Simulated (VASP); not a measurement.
Output of a VASP run:

OSZICAR:
```
...
DAV:   4    -0.157512067638E+02    0.17097E-02   -0.28695E-03  4979   0.104E+00    0.107E-01
DAV:   5    -0.157511392515E+02    0.67512E-04   -0.24086E-04  4429   0.168E-01    0.467E-02
DAV:   6    -0.157511393212E+02   -0.69711E-07   -0.41430E-05  5055   0.668E-02    0.282E-02
DAV:   7    -0.157511354778E+02    0.38435E-05   -0.20967E-06  3017   0.257E-02    0.166E-02
DAV:   8    -0.157511338642E+02    0.16135E-05   -0.40840E-06  3466   0.184E-02    0.620E-03
DAV:   9    -0.157511337947E+02    0.69573E-07   -0.66553E-07  1865   0.895E-03
   6 F= -.15751134E+02 E0= -.15751717E+02  d E =-.278930E-02  mag=     2.1472
       N       E                     dE             d eps       ncg     rms          rms(c)
DAV:   1    -0.157517616714E+02   -0.62781E-03   -0.25682E-02  3922   0.131E+00    0.156E-01
DAV:   2    -0.157515881361E+02    0.17354E-03   -0.12557E-03  4828   0.930E-01    0.188E-01
DAV:   3    -0.157513376904E+02    0.25045E-03   -0.96217E-04  4351   0.874E-01    0.839E-02
DAV:   4    -0.157512505019E+02    0.87188E-04   -0.14883E-04  4986   0.244E-01    0.244E-02
DAV:   5    -0.157512467227E+02    0.37792E-05   -0.13853E-05  4363   0.393E-02    0.112E-02
DAV:   6    -0.157512467933E+02   -0.70588E-07   -0.20556E-06  1940   0.164E-02
   7 F= -.15751247E+02 E0= -.15751844E+02  d E =-.290229E-02  mag=     2.1470
       N       E                     dE             d eps       ncg     rms          rms(c)
DAV:   1    -0.157512724733E+02   -0.25751E-04   -0.12536E-03  3936   0.289E-01    0.357E-02
DAV:   2    -0.157512620009E+02    0.10472E-04   -0.55846E-05  4845   0.195E-01    0.400E-02
DAV:   3    -0.157512511319E+02    0.10869E-04   -0.45971E-05  4359   0.191E-01    0.198E-02
DAV:   4    -0.157512464688E+02    0.46631E-05   -0.79287E-06  4349   0.590E-02    0.552E-03
DAV:   5    -0.157512462469E+02    0.22189E-06   -0.78010E-07  1828   0.967E-03
   8 F= -.15751246E+02 E0= -.15751846E+02  d E =-.290175E-02  mag=     2.1470
       N       E                     dE             d eps       ncg     rms          rms(c)
DAV:   1    -0.157553189364E+02   -0.40725E-02   -0.67816E-02  3642   0.365E+00    0.501E-01
DAV:   2    -0.157524645410E+02    0.28544E-02   -0.14633E-02  3812   0.259E+00    0.397E-01
DAV:   3    -0.157520565133E+02    0.40803E-03   -0.82397E-03  4364   0.255E+00    0.390E-01
DAV:   4    -0.157511499041E+02    0.90661E-03   -0.13179E-03  4393   0.104E+00    0.111E-01
DAV:   5    -0.157511031242E+02    0.46780E-04   -0.62196E-05  5001   0.108E-01    0.572E-02
DAV:   6    -0.157510879635E+02    0.15161E-04   -0.20129E-05  5240   0.890E-02    0.104E-02
DAV:   7    -0.157510876604E+02    0.30305E-06   -0.27248E-06  2856   0.292E-02
   9 F= -.15751088E+02 E0= -.15751634E+02  d E =0.158586E-03  mag=     2.1477
       N       E                     dE             d eps       ncg     rms          rms(c)
DAV:   1    -0.157533141589E+02   -0.22262E-02   -0.32129E-02  3642   0.251E+00    0.348E-01
DAV:   2    -0.157519667117E+02    0.13474E-02   -0.69965E-03  3826   0.180E+00    0.275E-01
DAV:   3    -0.157517453206E+02    0.22139E-03   -0.39584E-03  4372   0.177E+00    0.263E-01
DAV:   4    -0.157513312706E+02    0.41405E-03   -0.61089E-04  4379   0.705E-01    0.726E-02
DAV:   5    -0.157513133152E+02    0.17955E-04   -0.24313E-05  4839   0.577E-02    0.392E-02
DAV:   6    -0.157513053295E+02    0.79857E-05   -0.91482E-06  4968   0.632E-02    0.530E-03
DAV:   7    -0.157513053223E+02    0.72014E-08   -0.94212E-07  1908   0.163E-02
  10 F= -.15751305E+02 E0= -.15751890E+02  d E =-.590754E-04  mag=     2.1471
```

File OUTCAR:
```
------------------------ aborting loop because EDIFF is reached ----------------------------------------
  FORCE on cell =-STRESS in cart. coord.  units (eV):
  Direction    XX          YY          ZZ          XY          YZ          ZX
  --------------------------------------------------------------------------------------
  Total       -0.0078890     -0.0078890      0.0007214      0.0000000      0.0000000      0.0000000
  in kB       -0.5027934     -0.5027934      0.0459800      0.0000000      0.0000000      0.0000000
  external PRESSURE =      -0.3198689 kB  Pullay stress =       0.0000000 kB
  volume of cell :       25.14
      direct lattice vectors                 reciprocal lattice vectors
     2.640349573 -0.000000000  0.000000000     0.378737729  0.000000000 -0.000000000
     0.000000000  2.640349573  0.000000000    -0.000000000  0.378737729  0.000000000
     0.000000000 -0.000000000  3.605941227    -0.000000000 -0.000000000  0.277320105
 POSITION                                       TOTAL-FORCE (eV/Angst)
 -----------------------------------------------------------------------------------
      0.00000      0.00000      0.00000        -0.000000      0.000000      0.000000
      1.32017      1.32017      1.80297         0.000000     -0.000000      0.000000
 -----------------------------------------------------------------------------------
    total drift:                                0.000000      0.000000      0.000000
  FREE ENERGIE OF THE ION-ELECTRON SYSTEM (eV)
  ---------------------------------------------------
  free  energy   TOTEN  =       -15.7513053223 eV

  energy  without entropy=      -15.7530594435  energy(sigma->0) =      -15.75189003

 total charge

# of ion       s       p       d       tot
------------------------------------------
    1        0.438   0.498   7.268   8.203
    2        0.747   0.745   8.070   9.562
--------------------------------------------------
tot          1.184   1.243  15.338  17.765

 magnetization (x)

# of ion       s       p       d       tot
------------------------------------------
    1       -0.002  -0.005   1.735   1.728
    2       -0.011  -0.037   0.452   0.404
--------------------------------------------------
tot         -0.012  -0.042   2.187   2.132

 reached required accuracy - stopping structural energy minimisation
```
(Selected blocks of OUTCAR.)

**POSCAR**
```
CoPt
1
    2.6711650000     0.0000000000     0.0000000000
    0.0000000000     2.6711650000     0.0000000000
    0.0000000000     0.0000000000     3.7159070000
Co Pt
1 1
Direct
  0.0000000000   0.0000000000   0.0000000000
  0.5000000000   0.5000000000   0.5000000000
```

Q: Reconstruct the remaining input files.

A: Several could match; the one computed here: the input of the run itself, LDA (Ceperley-Alder, Perdew-Zunger), plane waves, VASP's LDA PAW potentials (set 64).

KPOINTS:
```
Automatic mesh
0
Gamma
8 8 6
0 0 0
```

INCAR:
```
# general
SYSTEM  = CoPt
PREC    = Accurate
ENCUT   = 300
LREAL   = .False.
LASPH   = .True.

# electronic loop
EDIFF   = 1E-6
NELM    = 100
ALGO    = Normal
LMAXMIX = 6

# smearing
ISMEAR  = 1
SIGMA   = 0.1

# spin
ISPIN   = 2

# ions
IBRION  = 2
NSW     = 50
ISIF    = 3
EDIFFG  = -0.01

# output
LWAVE   = .False.
LCHARG  = .False.
LORBIT  = 11
```

POTCAR, in this order: Co Pt (LDA.64 set). Program: vasp_std. The INCAR's line for the spin-polarised start is left out here.

At this cut-off the stress carries a Pulay error, which pulls relaxed volumes low. Energy and stress use the plane-wave basis of the starting cell. The run has a spin-polarised start.

The structure comes from a computed database's CoPt entry; how it stands against other phases isn't given here. This run relaxes it. Symmetry was kept, so distortions that lower it aren't found. The run is one of a series of settings (EDIFFG = -0.01, GGA removed, IBRION = 2, ISIF = 3, NSW = 50, POTCAR Co Pt (LDA.64 set) against the base run), some of them coarse on purpose.
